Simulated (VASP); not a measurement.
Computed with PBEsol GGA, VASP's PBE PAW potentials (set 64) (plane waves; VASP). For the first row: Run with 400 eV cut-off, 8×8×8 Γ-centred mesh, tetrahedra with Blöchl corrections, potentials Te Pb_d.

```
system            energy (eV/atom)
----------------  ----------------
PbTe (rock salt)           -4.1295
Te (trig)                  -3.5255
Pb (fcc)                   -4.0005
```

The references are the elements' solids at the same level; no temperature or zero-point terms are added.    Spin-orbit coupling is left out, which shifts such energies by up to tenths of an eV for the heavy elements here.

Question: What is the formation energy per atom of PbTe?

Answer: The references average (1×(-3.5255) + 1×(-4.0005))/2 = -3.7630 eV, so the formation energy is -4.1295 − (-3.7630) = -0.367 eV/atom. Measured: -0.366 eV/atom at 298 K (as given by CRC Handbook of Chemistry and Physics, Standard Thermodynamic Properties of Chemical Substances).
